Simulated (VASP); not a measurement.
VASP input:

### INCAR
```
SYSTEM = PbF2
PREC = Accurate
ENCUT = 520
EDIFF = 1E-6
NELM = 100
ALGO = Normal
LREAL = .FALSE.
LASPH = .TRUE.
ISMEAR = 0
SIGMA = 0.05
GGA = PE
LMAXMIX = 4
LWAVE = .FALSE.
LCHARG = .FALSE.
ISIF = 2
IBRON = 2
NSW = 10
POTIM = 0.5
ISYM = 0
```

File KPOINTS:
```
Automatic mesh
0
Gamma
5 5 5
0 0 0
```

POSCAR:
```
PbF2
1
    0.0000000000     2.9700000000     2.9700000000
    2.9700000000     0.0000000000     2.9700000000
    2.9700000000     2.9700000000     0.0000000000
Pb F
1 2
Direct
 -0.0117845118   0.0117845118   0.0286195286
  0.2500000000   0.2500000000   0.2500000000
  0.7500000000   0.7500000000   0.7500000000
```

POTCAR, in this order: Pb_d F (PBE.64 set). Program: vasp_std.

The resulting files:

standard output:
```
...
DAV:  11    -0.143255079954E+02   -0.62746E-05   -0.80070E-05  2382   0.801E-02    0.909E-03
DAV:  12    -0.143255175261E+02   -0.95307E-05   -0.21979E-05  2278   0.433E-02    0.577E-03
DAV:  13    -0.143255171170E+02    0.40901E-06   -0.24824E-06  1950   0.190E-02
      1 T=     0. E= -.14325517E+02 F= -.14325517E+02 E0= -.14325517E+02  EK= 0.58087E-06 SP= 0.00E+00 SK= 0.00E+00
 bond charge predicted
       N       E                     dE             d eps       ncg     rms          rms(c)
DAV:   1    -0.143255211126E+02   -0.35866E-05   -0.40957E-06  1778   0.181E-02    0.542E-04
DAV:   2    -0.143255211271E+02   -0.14451E-07   -0.17060E-07  1158   0.551E-03
      2 T=     0. E= -.14325517E+02 F= -.14325521E+02 E0= -.14325521E+02  EK= 0.45065E-05 SP= 0.00E+00 SK= 0.00E+00
 bond charge predicted
 prediction of wavefunctions
       N       E                     dE             d eps       ncg     rms          rms(c)
DAV:   1    -0.143255288123E+02   -0.76996E-05   -0.36267E-06  1772   0.181E-02    0.428E-04
DAV:   2    -0.143255288400E+02   -0.27690E-07   -0.22818E-07  1158   0.490E-03
      3 T=     0. E= -.14325517E+02 F= -.14325529E+02 E0= -.14325529E+02  EK= 0.12169E-04 SP= 0.00E+00 SK= 0.00E+00
 bond charge predicted
 prediction of wavefunctions
       N       E                     dE             d eps       ncg     rms          rms(c)
DAV:   1    -0.143255402265E+02   -0.11414E-04   -0.28902E-05  2274   0.444E-02    0.472E-04
DAV:   2    -0.143255402785E+02   -0.52045E-07   -0.54945E-07  1140   0.726E-03
      4 T=     0. E= -.14325517E+02 F= -.14325540E+02 E0= -.14325540E+02  EK= 0.23578E-04 SP= 0.00E+00 SK= 0.00E+00
 bond charge predicted
 prediction of wavefunctions
       N       E                     dE             d eps       ncg     rms          rms(c)
DAV:   1    -0.143255553688E+02   -0.15142E-04   -0.50563E-05  2272   0.582E-02    0.634E-04
DAV:   2    -0.143255554516E+02   -0.82786E-07   -0.92225E-07  1156   0.926E-03
      5 T=     0. E= -.14325517E+02 F= -.14325555E+02 E0= -.14325555E+02  EK= 0.38736E-04 SP= 0.00E+00 SK= 0.00E+00
 bond charge predicted
 prediction of wavefunctions
       N       E                     dE             d eps       ncg     rms          rms(c)
DAV:   1    -0.143255742285E+02   -0.18860E-04   -0.78455E-05  2268   0.726E-02    0.779E-04
DAV:   2    -0.143255743759E+02   -0.14740E-06   -0.15317E-06  1590   0.119E-02
      6 T=     0. E= -.14325517E+02 F= -.14325574E+02 E0= -.14325574E+02  EK= 0.57614E-04 SP= 0.00E+00 SK= 0.00E+00
 bond charge predicted
 prediction of wavefunctions
       N       E                     dE             d eps       ncg     rms          rms(c)
DAV:   1    -0.143255967990E+02   -0.22570E-04   -0.11258E-04  2268   0.868E-02    0.958E-04
DAV:   2    -0.143255970064E+02   -0.20739E-06   -0.22658E-06  1946   0.139E-02
      7 T=     0. E= -.14325517E+02 F= -.14325597E+02 E0= -.14325597E+02  EK= 0.80191E-04 SP= 0.00E+00 SK= 0.00E+00
 bond charge predicted
 prediction of wavefunctions
       N       E                     dE             d eps       ncg     rms          rms(c)
DAV:   1    -0.143256230573E+02   -0.26258E-04   -0.15268E-04  2268   0.101E-01    0.112E-03
DAV:   2    -0.143256233495E+02   -0.29212E-06   -0.30713E-06  2252   0.158E-02
      8 T=     0. E= -.14325517E+02 F= -.14325623E+02 E0= -.14325623E+02  EK= 0.10645E-03 SP= 0.00E+00 SK= 0.00E+00
 bond charge predicted
 prediction of wavefunctions
       N       E                     dE             d eps       ncg     rms          rms(c)
DAV:   1    -0.143256529868E+02   -0.29929E-04   -0.19869E-04  2268   0.115E-01    0.130E-03
DAV:   2    -0.143256533622E+02   -0.37549E-06   -0.40154E-06  2268   0.179E-02
      9 T=     1. E= -.14325517E+02 F= -.14325653E+02 E0= -.14325653E+02  EK= 0.13638E-03 SP= 0.00E+00 SK= 0.00E+00
 bond charge predicted
 prediction of wavefunctions
       N       E                     dE             d eps       ncg     rms          rms(c)
DAV:   1    -0.143256865593E+02   -0.33573E-04   -0.25079E-04  2268   0.129E-01    0.146E-03
DAV:   2    -0.143256870341E+02   -0.47477E-06   -0.50609E-06  2274   0.201E-02
     10 T=     1. E= -.14325517E+02 F= -.14325687E+02 E0= -.14325687E+02  EK= 0.16993E-03 SP= 0.00E+00 SK= 0.00E+00
 bond charge predicted
 prediction of wavefunctions
 wavefunctions rotated
```

### OUTCAR
```
------------------------ aborting loop because EDIFF is reached ----------------------------------------
  FORCE on cell =-STRESS in cart. coord.  units (eV):
  Direction    XX          YY          ZZ          XY          YZ          ZX
  --------------------------------------------------------------------------------------
  Total        0.7885064      0.7653057      0.7607204      0.0555269      0.0000355      0.0000179
  in kB       24.1110675     23.4016351     23.2614238      1.6979101      0.0010856      0.0005463
  external PRESSURE =      23.5913755 kB  Pullay stress =       0.0000000 kB
  kinetic pressure (ideal gas correction) =      0.00 kB
  total pressure  =     23.59 kB
  Total+kin.    24.119      23.403      23.262       1.701       0.001       0.001
  volume of cell :       52.40
      direct lattice vectors                 reciprocal lattice vectors
     0.000000000  2.970000000  2.970000000    -0.168350168  0.168350168  0.168350168
     2.970000000  0.000000000  2.970000000     0.168350168 -0.168350168  0.168350168
     2.970000000  2.970000000  0.000000000     0.168350168  0.168350168 -0.168350168
 POSITION                                       TOTAL-FORCE (eV/Angst)
 -----------------------------------------------------------------------------------
      0.11989      3.01995      2.97000        -0.200109     -0.086262      0.000025
      1.48559      1.48525      1.48513         0.099827      0.043078      0.022026
      4.45558      4.45524      4.45489         0.099860      0.043141     -0.022053
 -----------------------------------------------------------------------------------
    total drift:                               -0.000422     -0.000044     -0.000002
  FREE ENERGIE OF THE ION-ELECTRON SYSTEM (eV)
  ---------------------------------------------------
  free  energy   TOTEN  =       -14.3256870341 eV

  energy  without entropy=      -14.3256870341  energy(sigma->0) =      -14.32568703
  ENERGY OF THE ELECTRON-ION-THERMOSTAT SYSTEM (eV)
  ---------------------------------------------------
% ion-electron   TOTEN  =       -14.325687  see above
  kinetic energy EKIN   =         0.000170
  kin. lattice  EKIN_LAT=         0.000000  (temperature    0.66 K)
  nose potential ES     =         0.000000
  nose kinetic   EPS    =         0.000000
  ---------------------------------------------------
  total energy   ETOTAL =       -14.325517 eV
```
(Selected blocks of OUTCAR.)

Task: Read input and log: which fault does this run have?
A) fractional coordinates stand under the word Cartesian
B) IBRION is misspelt, so VASP ignores the line and takes its default
C) the lattice was typed in bohr, and VASP reads ångström
D) the Γ-only program was given a k-mesh

Result: B, IBRION is misspelt, so VASP ignores the line and takes its default. The run ends without an error. Against the sound run, the energy per atom (σ→0) rises by 0.005 eV/atom; the pressure goes up by 0.38 GPa; the largest force rises by 0.211 eV/Å.

To mend it, set IBRION = 2, set NSW = 40, set EDIFFG = -0.01, remove IBRON, remove POTIM, remove ISYM.

The mended run (PBE GGA, plane waves, VASP's PBE PAW potentials (set 64)) converges, and its OSZICAR ends with
```
   8 F= -.14339187E+02 E0= -.14339187E+02  d E =-.342078E-03
```

The compound is PbF2 in the fluorite structure, the β form. The cell was not relaxed at this level, atoms are displaced from their ideal sites.
